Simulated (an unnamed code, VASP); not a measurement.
## SiHCF (H-SiC-F chair monolayer): VASP beside the unnamed code

Wanted: the spread between two codes on one cell, functional and k mesh. The cell is taken from a series of runs on this material, whose earlier steps may have relaxed, scaled, displaced or heated it; both programs get it as it stands.

Method: plane waves, with VASP 6.6.1 beside it; PBE with D3(BJ), in the unnamed code.

### Step 1. Starting point

The cell holds 4 atoms: 1 F, 1 C, 1 Si and 1 H. Its edges and angles: a = 3.144 Å, b = 3.144 Å, c = 21.515 Å, α = 90.0°, β = 90.0°, γ = 120.0°. Vacuum lies along c.

Coordinates:

```xyz
4
Lattice="3.1436 0.0000 0.0000 -1.5718 2.7224 0.0000 0.0000 0.0000 21.5146" Properties=species:S:1:pos:R:3
F     1.5718    0.9075    9.0000
C     1.5718    0.9075   10.4270
Si    0.0000    1.8149   11.0164
H     0.0000    1.8149   12.5146
```

### Step 2. VASP: single point, PBE with D3(BJ)

A single point takes one fixed geometry, so differences don't come from the geometry; what else differs is listed under the comparison.

Lines of VASP's logs that name or quote its potential files are left out.

INCAR

```
SYSTEM = SiHCF
PREC = Accurate
ENCUT = 520
EDIFF = 1E-06
NELM = 120
ISMEAR = -1
SIGMA = 0.02585
LREAL = .FALSE.
ALGO = Normal
GGA = PE
IVDW = 12
NBANDS = 14
LORBIT = 11
LWAVE = .FALSE.
LCHARG = .FALSE.
ISIF = 2
LDIPOL = .TRUE.
IDIPOL = 3
DIPOL = 0.5 0.5 0.499
LVHAR = .TRUE.
LASPH = .TRUE.
GGA_COMPAT = .FALSE.
EFERMI = MIDGAP
NELMDL = -8
```

POSCAR

```
SiHCF
1.0
    3.1435537670      0.0000000000      0.0000000000
   -1.5717768835      2.7223974203      0.0000000000
    0.0000000000      0.0000000000     21.5145593586
F C Si H
1 1 1 1
Direct
    0.6666666667      0.3333333333      0.4183213725
    0.6666666667      0.3333333333      0.4846482638
    0.3333333334      0.6666666666      0.5120420562
    0.3333333334      0.6666666666      0.5816786275
```

KPOINTS

```
Automatic mesh
0
Gamma
18 18 1
0 0 0
```

Potentials, in the order of the species: F, C, Si and H (PBE family, release 64).

Command:

```bash
$ mpirun -np 1 vasp_std
```

Numbers of over 12 decimals in the logs are rounded to 6 here.

The log of the run:

```text
[banner, memory and clock lines left out]
running    1 mpi-ranks, on    1 nodes
 distrk:  each k-point on    1 cores,    1 groups
 distr:  one band on    1 cores,    1 groups

 POSCAR found type information on POSCAR F C SiH
 POSCAR found :  4 types and       4 ions
 LDA part: xc-table for (Slater+PW92), standard interpolation
 POSCAR, INCAR and KPOINTS ok, starting setup
 FFT: planning ... GRIDC
 FFT: planning ... GRID_SOFT
 FFT: planning ... GRID
 WAVECAR not read
 entering main loop
       N       E                     dE             d eps       ncg     rms          rms(c)
DAV:   1     0.131550661017E+03    0.13155E+03   -0.57041E+03  1044   0.835E+02
DAV:   2    -0.730878059680E+01   -0.13886E+03   -0.12651E+03  1774   0.190E+02
DAV:   3    -0.224448450671E+02   -0.15136E+02   -0.14945E+02  1422   0.803E+01
DAV:   4    -0.227598961787E+02   -0.31505E+00   -0.31383E+00  1392   0.130E+01
DAV:   5    -0.227668742775E+02   -0.69781E-02   -0.69756E-02  1360   0.174E+00
DAV:   6    -0.227671216390E+02   -0.24736E-03   -0.24730E-03  1412   0.307E-01
DAV:   7    -0.227671311366E+02   -0.94976E-05   -0.94973E-05  1392   0.537E-02
DAV:   8    -0.227671315921E+02   -0.45551E-06   -0.45553E-06  1296   0.108E-02    0.888E+00
DAV:   9    -0.215420512662E+02    0.12251E+01   -0.17278E+00  1378   0.110E+01    0.465E+00
DAV:  10    -0.213674720278E+02    0.17458E+00   -0.49452E-01  1432   0.490E+00    0.143E+00
DAV:  11    -0.213485790136E+02    0.18893E-01   -0.54817E-02  1444   0.173E+00    0.475E-01
DAV:  12    -0.213460501843E+02    0.25288E-02   -0.74084E-03  1462   0.697E-01    0.133E-01
DAV:  13    -0.213454444364E+02    0.60575E-03   -0.80377E-04  1458   0.303E-01    0.686E-02
DAV:  14    -0.213450507217E+02    0.39371E-03   -0.33698E-04  1444   0.170E-01    0.317E-02
[...]
DAV:  19    -0.213458507306E+02   -0.98216E-04   -0.67048E-06  1216   0.229E-02    0.213E-03
DAV:  20    -0.213458902338E+02   -0.39503E-04   -0.15750E-06  1176   0.861E-03    0.208E-03
DAV:  21    -0.213459528673E+02   -0.62634E-04   -0.27380E-06  1144   0.748E-03    0.817E-04
DAV:  22    -0.213459663867E+02   -0.13519E-04   -0.36369E-07  1020   0.313E-03    0.619E-04
DAV:  23    -0.213459749781E+02   -0.85914E-05   -0.32400E-07   954   0.284E-03    0.480E-04
DAV:  24    -0.213459760152E+02   -0.10371E-05   -0.41683E-08  1142   0.135E-03    0.213E-04
DAV:  25    -0.213459770331E+02   -0.10179E-05   -0.34439E-08   938   0.988E-04    0.177E-04
DAV:  26    -0.213459772408E+02   -0.20774E-06   -0.59880E-09  1022   0.743E-04
   1 F= -.21696518E+02 E0= -.21696518E+02  d E =0.000000E+00
```

Hardware: 1 MPI rank of AMD EPYC 9R45 (Zen 5), shared host.

From OUTCAR (step 2):

```text
ion  position               nearest neighbor table
   1  0.667  0.333  0.418-   2 1.43
   2  0.667  0.333  0.485-   1 1.43   3 1.91   3 1.91   3 1.91
   3  0.333  0.667  0.512-   4 1.50   2 1.91   2 1.91   2 1.91
   4  0.333  0.667  0.582-   3 1.50

  LATTYP: Found a hexagonal cell.
 ALAT       =     3.1435537670
 C/A-ratio  =     6.8440246146

 Subroutine GETGRP returns: Found  6 space group operations
 (whereof  6 operations were pure point group operations)

The static configuration has the point symmetry C_3v.

 Found     37 irreducible k-points:

   k-points           NKPTS =     37   k-points in BZ     NKDIM =     37   number of bands    NBANDS=     14

   dimension x,y,z NGX =    24 NGY =   24 NGZ =  160
   dimension x,y,z NGXF=    48 NGYF=   48 NGZF=  320

   ENCUT  =  520.0 eV  38.22 Ry    6.18 a.u.   5.84  5.84 40.00*2*pi/ulx,y,z

   NELECT =      16.0000    total number of electrons

 k-points in reciprocal lattice and weights: Automatic mesh
   0.00000000  0.00000000  0.00000000       0.003
   0.05555556 -0.00000000  0.00000000       0.019
   0.11111111 -0.00000000  0.00000000       0.019
   0.16666667 -0.00000000  0.00000000       0.019
   0.22222222  0.00000000  0.00000000       0.019
   0.27777778 -0.00000000  0.00000000       0.019
   0.33333333 -0.00000000  0.00000000       0.019
   0.38888889 -0.00000000  0.00000000       0.019
   0.44444444  0.00000000  0.00000000       0.019
[...]
0.33333333  0.27777778  0.00000000       0.037
   0.33333333  0.33333333  0.00000000       0.006

 dipolmoment           0.000000      0.000000     -0.116155 electrons x Angstroem

 average (electrostatic) potential at core
       1 -83.8267       2 -58.9547       3 -92.7655       4 -40.2122

 E-fermi :  -2.9070

 k-point     1 :       0.0000    0.0000    0.0000
  band No.  band energies     occupation
    ...
      4      -8.5079      2.00000
      5      -8.5079      2.00000
      6      -8.4482      2.00000
      7      -4.2460      2.00000
      8      -4.2460      2.00000
      9      -1.5680      0.00000
     10       0.3163      0.00000
     11       1.4844      0.00000
     12       2.5536      0.00000
     13       2.8552      0.00000
    ...

 k-point     2 :       0.0556   -0.0000    0.0000
  band No.  band energies     occupation
    ...
      4      -8.6285      2.00000
      5      -8.5250      2.00000
      6      -8.3847      2.00000
      7      -4.4480      2.00000
      8      -4.2979      2.00000
      9      -1.4441      0.00000
     10       0.3906      0.00000
     11       1.5501      0.00000
     12       2.5980      0.00000
     13       2.7098      0.00000
    ...

 k-point     3 :       0.1111   -0.0000    0.0000
  band No.  band energies     occupation
    ...
      4      -8.8559      2.00000
      5      -8.5742      2.00000
      6      -8.3273      2.00000
      7      -4.9344      2.00000
      8      -4.4382      2.00000
      9      -1.1637      0.00000
     10       0.5730      0.00000
     11       1.7266      0.00000
     12       2.2979      0.00000
     13       2.8802      0.00000
    ...

 Edisp (eV)   -0.35054

  Total      -0.05861    -0.05861     0.33187    -0.00000     0.00000     0.00000
  in kB      -0.50999    -0.50999     2.88786    -0.00000     0.00000     0.00000
  external pressure =        0.62 kB  Pullay stress =        0.00 kB

  energy-cutoff  :      520.00
  volume of cell :      184.12
      direct lattice vectors                 reciprocal lattice vectors
     3.143553767  0.000000000  0.000000000     0.318111308  0.183661649  0.000000000
    -1.571776884  2.722397420  0.000000000     0.000000000  0.367323298  0.000000000
     0.000000000  0.000000000 21.514559359     0.000000000  0.000000000  0.046480153

 POSITION                                       TOTAL-FORCE (eV/Angst)
 -----------------------------------------------------------------------------------
      1.57178      0.90747      9.00000        -0.000000     -0.000000     -0.292114
      1.57178      0.90747     10.42699         0.000000      0.000000      0.286202
      0.00000      1.81493     11.01636         0.000000      0.000000      0.021820
      0.00000      1.81493     12.51456         0.000000      0.000000     -0.015908
 -----------------------------------------------------------------------------------
    total drift:                               -0.000000      0.000000     -0.000603

  FREE ENERGIE OF THE ION-ELECTRON SYSTEM (eV)
  ---------------------------------------------------
  free  energy   TOTEN  =       -21.6965178816 eV

  energy  without entropy=      -21.6965178816  energy(sigma->0) =      -21.69651788

 vacuum level on the upper side and lower side of the slab         0.931         3.387

 total charge
# of ion       s       p       d       tot
------------------------------------------
    1        1.750   4.322   0.000   6.072
    2        0.829   1.599   0.000   2.428
    3        0.729   0.995   0.000   1.724
    4        0.573   0.013   0.000   0.586
--------------------------------------------------
tot          3.881   6.928   0.000  10.809

[... 3 further parts left out ...]
```

### Step 3. The unnamed code: single point, PBE with D3(BJ)

The unnamed code runs on its default PAW (the set named soft_2) files.

The same cell, functional, mesh and smearing now go to the unnamed code, which takes its cutoff from its data sets.

input.yaml

```yaml
crystal:
  lattice:
    - [3.143553767, 0.0, 0.0]
    - [-1.5717768835, 2.7223974203, 0.0]
    - [0.0, 0.0, 21.5145593586]
  atoms:
    - { symbol: F, position: [0.6666666667, 0.3333333333, 0.4183213725] }
    - { symbol: C, position: [0.6666666667, 0.3333333333, 0.4846482638] }
    - { symbol: Si, position: [0.3333333333, 0.6666666667, 0.5120420562] }
    - { symbol: H, position: [0.3333333333, 0.6666666667, 0.5816786275] }
kpoints:
  mp_grid: { grid: [18, 18, 1] }
  band_path:
    path: [[0, 0, 0], [0.5, 0, 0], [0.33333333, 0.33333333, 0], [0, 0, 0]]
    npoints: 16
hamiltonian:
  xc: pbe
  dispersion: d3bj
scf:
  occupations: { method: fermi_dirac, width: 0.02585 }
  convergence: { dr2_threshold: 1.0e-10 }
efield:
  axis: 3
  dipole_correction: true
  ramp_position: 0.97
  ramp_width: 0.06
  amplitude: 0
output:
  dos: { projected: true, e_range: [-6, 5] }
  write_potential: true
  write_density: true
  volumetric_format: npy
  elf: true
```

Command:

```bash
$ dft run input.yaml --threads 2 --pin off --max-ram 3072MiB --backend cpu --events-out ev --progress --plain --runs-dir out
```

The log of the run:

```text
Engine: dft, x86_64-unknown-linux-gnu
Pseudopotentials: kind: paw
Pseudopotential: F, paw, valence charge 7, recommended cutoff 420 eV (normal), F.paw
Pseudopotential: C, paw, valence charge 4, recommended cutoff 420 eV (normal), C.paw
Pseudopotential: Si, paw, valence charge 4, recommended cutoff 420 eV (normal), Si.paw
Pseudopotential: H, paw, valence charge 1, recommended cutoff 420 eV (normal), H.paw
Functional definition: PBE
  parameter kappa = 0.804
  parameter beta = 0.066725
  exchange = pbe_x(kappa = kappa, mu = beta*pi^2/3)
  correlation = pbe_c(beta = beta)
Crystal: 4 atoms, lattice volume = 184.122 Å³
Basis set: ecut = 420 eV, 3587 PW (Γ)
Bands: 12, of which v1, the nominal top of the filled ones, is band 8 counted from 1 (7 counted from 0)
Symmetry: 6 space group operations
Space group: P3m1 (ITA 156), of the structure as read, at distance tolerance 5.7e-5 Å
k-points: 37 of 324 (time reversal used)
Non-local potential: F, projectors of the file, l = 0: 2, l = 1: 2, l = 2: 1
Non-local potential: C, projectors of the file, l = 0: 2, l = 1: 2, l = 2: 1
Non-local potential: Si, projectors of the file, l = 0: 2, l = 1: 2, l = 2: 2
Non-local potential: H, projectors of the file, l = 0: 2, l = 1: 1
PAW form: soft (Blöchl's): semilocal exchange-correlation on the pseudo side does not see the compensation charge
PAW one-centre angular grid: F, 110 points (default); XC on 64 Gauss nodes
PAW one-centre angular grid: C, 110 points (default); XC on 64 Gauss nodes
PAW one-centre angular grid: Si, 110 points (default); XC on 64 Gauss nodes
PAW one-centre angular grid: H, 110 points (default); XC on 64 Gauss nodes
Initial density: superposition of atomic densities (neutral atoms: chi_scale 0, normalization atom), corrected by the library's trained network
Initial wavefunctions: pseudopotential atomic-orbital guess
Functional: x = pbe(κ = 0.804, μ = 0.219515), c = pbe(β = 0.066725)
SCF iter   1: F=—  HF=-1710.097036 eV  |F-HF|=—  |Δ(HF+E_count)|=         —  Δρ=3.98e-3  dr2=4.41e-2  ethr=1.77e-3  p=0.095 e·Å  D=9.37e-2 V/Å  ΔV_dip=-2.02 eV  dr2_dipole=4.30e-3  V_vac-E_F(+/−)=3.71/5.73 eV  ⟨swp⟩=8.6  Hψ=3749  notcnv=0
efield: sawtooth ramp at fractional position 0.9700 (set: `efield.ramp_position`, or a place that a band, a saddle search or an elastic batch's reference lends), width 0.0600; the density the first Hamiltonian is built on has a dipole p = 0.095 e·Å; the dipole correction subtracts the counter field D = 9.37e-2 V/Å, which shifts the + side's vacuum level by -2.02 eV against the − side's; the planar-averaged density in the ramp window peaks in size at 1.0e-5 e/Å³
preconditioner: auto → none  [insulator: Δε(μ)=2.711 eV  Ē_g=11.362 eV  σ=0.026 eV  W_gap=1.00  n_scr=12 (ndim 8)  ℏωp=10.2 eV  f_vac=0.714  D(μ)=0.00/eV (n_scr^D=0)  ε∞_Penn≈1.8]
SCF iter   2: F=—  HF=-1710.104545 eV  |F-HF|=—  |Δ(HF+E_count)|=   7.51e-3  Δρ=5.61e-3  dr2=7.96e-2  ethr=2.76e-4  p=0.142 e·Å  D=1.40e-1 V/Å  ΔV_dip=-3.01 eV  dr2_dipole=1.10e-2  V_vac-E_F(+/−)=3.36/6.36 eV  ⟨swp⟩=3.5  Hψ=1290  notcnv=0
SCF iter   3: F=—  HF=-1710.088312 eV  |F-HF|=—  |Δ(HF+E_count)|=   1.62e-2  Δρ=1.89e-3  dr2=3.32e-3  ethr=2.76e-4  p=0.116 e·Å  D=1.14e-1 V/Å  ΔV_dip=-2.46 eV  dr2_dipole=1.67e-4  V_vac-E_F(+/−)=3.66/6.12 eV  ⟨swp⟩=3.0  Hψ=857  notcnv=0
SCF iter   4: F=—  HF=-1710.088518 eV  |F-HF|=—  |Δ(HF+E_count)|=   2.06e-4  Δρ=4.69e-4  dr2=5.79e-4  ethr=2.07e-5  p=0.115 e·Å  D=1.13e-1 V/Å  ΔV_dip=-2.43 eV  dr2_dipole=3.22e-5  V_vac-E_F(+/−)=3.75/6.18 eV  ⟨swp⟩=3.1  Hψ=991  notcnv=0
SCF iter   5: F=—  HF=-1710.088504 eV  |F-HF|=—  |Δ(HF+E_count)|=   1.44e-5  Δρ=8.00e-5  dr2=7.15e-6  ethr=3.62e-6  p=0.113 e·Å  D=1.11e-1 V/Å  ΔV_dip=-2.39 eV  dr2_dipole=2.12e-8  V_vac-E_F(+/−)=3.82/6.20 eV  ⟨swp⟩=2.6  Hψ=824  notcnv=0
SCF iter   6: F=—  HF=-1710.088519 eV  |F-HF|=—  |Δ(HF+E_count)|=   1.55e-5  Δρ=3.58e-5  dr2=1.13e-6  ethr=4.47e-8  p=0.113 e·Å  D=1.11e-1 V/Å  ΔV_dip=-2.39 eV  dr2_dipole=1.09e-8  V_vac-E_F(+/−)=3.82/6.21 eV  ⟨swp⟩=2.0  Hψ=774  notcnv=0
SCF iter   7: F=—  HF=-1710.088522 eV  |F-HF|=—  |Δ(HF+E_count)|=   2.78e-6  Δρ=7.16e-6  dr2=8.23e-8  ethr=7.07e-9  p=0.113 e·Å  D=1.11e-1 V/Å  ΔV_dip=-2.38 eV  dr2_dipole=2.39e-9  V_vac-E_F(+/−)=3.82/6.21 eV  ⟨swp⟩=2.2  Hψ=803  notcnv=0
SCF iter   8: F=—  HF=-1710.088522 eV  |F-HF|=—  |Δ(HF+E_count)|=   3.41e-7  Δρ=2.22e-6  dr2=6.54e-9  ethr=5.14e-10  p=0.113 e·Å  D=1.11e-1 V/Å  ΔV_dip=-2.39 eV  dr2_dipole=2.66e-11  V_vac-E_F(+/−)=3.82/6.21 eV  ⟨swp⟩=2.0  Hψ=716  notcnv=0
SCF iter   9: F=—  HF=-1710.088522 eV  |F-HF|=—  |Δ(HF+E_count)|=   5.50e-9  Δρ=3.95e-7  dr2=2.03e-10  ethr=4.09e-11  p=0.113 e·Å  D=1.11e-1 V/Å  ΔV_dip=-2.39 eV  dr2_dipole=3.58e-12  V_vac-E_F(+/−)=3.82/6.21 eV  ⟨swp⟩=2.0  Hψ=705  notcnv=0
SCF iter  10: F=-1710.088522 eV  HF=-1710.088522 eV  |F-HF|=3.41e-12  |Δ(HF+E_count)|=  4.63e-10  Δρ=4.13e-8  dr2=2.44e-12  ethr=1.00e-12  p=0.113 e·Å  D=1.11e-1 V/Å  ΔV_dip=-2.39 eV  dr2_dipole=1.95e-16  V_vac-E_F(+/−)=3.82/6.21 eV  ⟨swp⟩=5.2  Hψ=1535  notcnv=0
SCF 1 converged in 10 iterations: F = -1710.088522 eV  dr2 = 2.44e-12
  greatest PAW one-centre occupation: 0.933 electrons in one spin orbital (limit 2), on the F atom at site 0 (counted from 0), in its partial waves of l = 0
NSCF: frozen V_eff on 49 k-points
efield: sawtooth ramp at fractional position 0.9700 (kept from the solve that this one continues, or follows in the run), width 0.0600; the density the first Hamiltonian is built on has a dipole p = 0.113 e·Å; the dipole correction subtracts the counter field D = 1.11e-1 V/Å, which shifts the + side's vacuum level by -2.39 eV against the − side's; the planar-averaged density in the ramp window peaks in size at 6.0e-6 e/Å³
WARN: The output density's exchange-correlation potential varies sharply where the density is thin. Do not read a vacuum level from v_tot or v_xc, or from such a field of the output density. On a cell that repeats whose density bears no net charge and no dipole along the vacuum's axis use v_es (v_loc + v_h of the components); under efield.dipole_correction with no amplitude use v_es + v_field, which holds any externa [...]
SCF converged after 10 iterations
Free energy (F): -1710.088522 eV
Harris-Foulkes:  -1710.088522 eV  (|F-HF|=3.41e-12)
Internal energy: -1710.088522 eV  (E = F + TS)
E sigma→0 (E₀):  -1710.088522 eV
Fermi energy:    -2.550751 eV
Dipole field:    D = 0.110871 V/Å  (p = 0.112814 e·Å, saw-weighted, corrected)
Work function:   Φ+ = 3.8219 eV   Φ− = 6.2073 eV
Levels:          The Fermi level and band energies are counted from a zero that moves with the ramp; work functions are not
--- Per-component energies (eV) ---
  E_band       = -186.573958
  E_kinetic    = 350.213109
  E_local      = -7318.040459  (includes V_loc(G=0)·N_el)
  E_nonlocal   = 127.264413
  E_hartree    = 3473.774660
  E_xc         = -191.624700
  E_vxc        = -219.606681  (∫ρ·V_xc dr)
  E_paw        = -812.554074  (= ΣΔE_a)
  E_vpaw       = -75.167546  (= ΣTr[D̂ρ^β])
  E_aug_tail   = 0.000808  (compensation charges beyond the density's cutoff)
  E_efield     = 0.006254  (sawtooth field / dipole correction)
  E_vefield    = 1.213075  (∫n·V_field dr)
  E_ewald      = 2661.222026
  E_disp       = -0.350560  (pairwise vdW)
  E_smearing   = -0.000000  (= −TS)
  E_closure    = 0.000000  (closes the sum)
  Σ components = -1710.088522   (vs F -1710.088522, Δ=0.00e0)
--- Band table (eV; the first three rows and the last of 37) ---
  k-point 0: bands = [... 4 lower, -8.1933, -8.1157, -3.9079, -3.9079, -1.2190, 0.6516, 1.7931, 2.8768]
  k-point 1: bands = [... 4 lower, -8.2103, -8.0558, -4.1112, -3.9603, -1.0948, 0.7261, 1.8589, 2.9262]
  k-point 2: bands = [... 4 lower, -8.2592, -7.9969, -4.6007, -4.1013, -0.8140, 0.9092, 2.0360, 2.6359]
  k-point 36: bands = [... 4 lower, -9.8376, -8.4387, -6.7810, -5.8105, 1.0654, 1.0750, 3.9158, 5.0383]
```

Wall time 6.5 s (2 threads of Intel Xeon Platinum 8375C at 2.90GHz (Ice Lake), shared host); peak memory 0.5 GiB.

### Step 4. Differences

Known differences besides the potentials themselves: the cutoff is 420 eV in the unnamed code and 520 eV in VASP. Total energies have different zeros and are not compared.

The two programs side by side:

```csv
quantity,unnamed code,VASP,difference
gap on the k mesh (eV),2.689,2.678,+0.011
```

A gap on the mesh is an upper bound, since the band edges may lie between its points. Where the cell holds vacuum, a pressure given here is an average over it and none of the material.

### Step 5. What came out

```yaml
difference_in_gap_on_the_k_mesh_single_point_pbe_with_d3_bj: 0.011 eV
```

**Reading.** The difference in gap on the k mesh is 0.011 eV (single point, PBE with D3(BJ)), within the 0.08 eV picked in this series as the mark of a large difference. Such differences can come from data sets, numerical settings and the points named under the comparisons, not from the functional's error against experiment.

[Lines on the potential files, build, host, timing and source positions are cut from VASP's logs without a mark.]

[Logs are printed without paths, hosts, clocks, repeated set-up lines and the standing remarks that a program may print on its own settings, such as how far it seeks lower states.]

[Hosts, paths, dates, database ids (printed as entryN), source tags and the programs' standing remarks are cut or masked in the printed files.]

[VASP runs that did not converge can be left out without a line of their own.]
